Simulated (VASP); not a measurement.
Take Na2S (antifluorite), without spin-orbit terms, in VASP with PAW potentials, and its band gap.

Task: One run gives 2.52 eV. Which level is it?
(A) HSE06 (PBE cell)
(B) r2SCAN+rVV10 (own cell)
(C) AM05 (own cell)
(D) revTPSS (own cell)

Result: C, AM05 (own cell).  The others give 3.45 (HSE06 (PBE cell)), 3.07 (r2SCAN+rVV10 (own cell)), 2.64 (revTPSS (own cell)).

Only levels that ran to the end are used. Left out are those held back, those with too coarse a band path, GW runs whose mesh misses a band edge, hybrids' fits of cells that aren't cubic and levels without matching references; a question may draw on a part of the rest.

The compound is Na2S in the antifluorite structure.
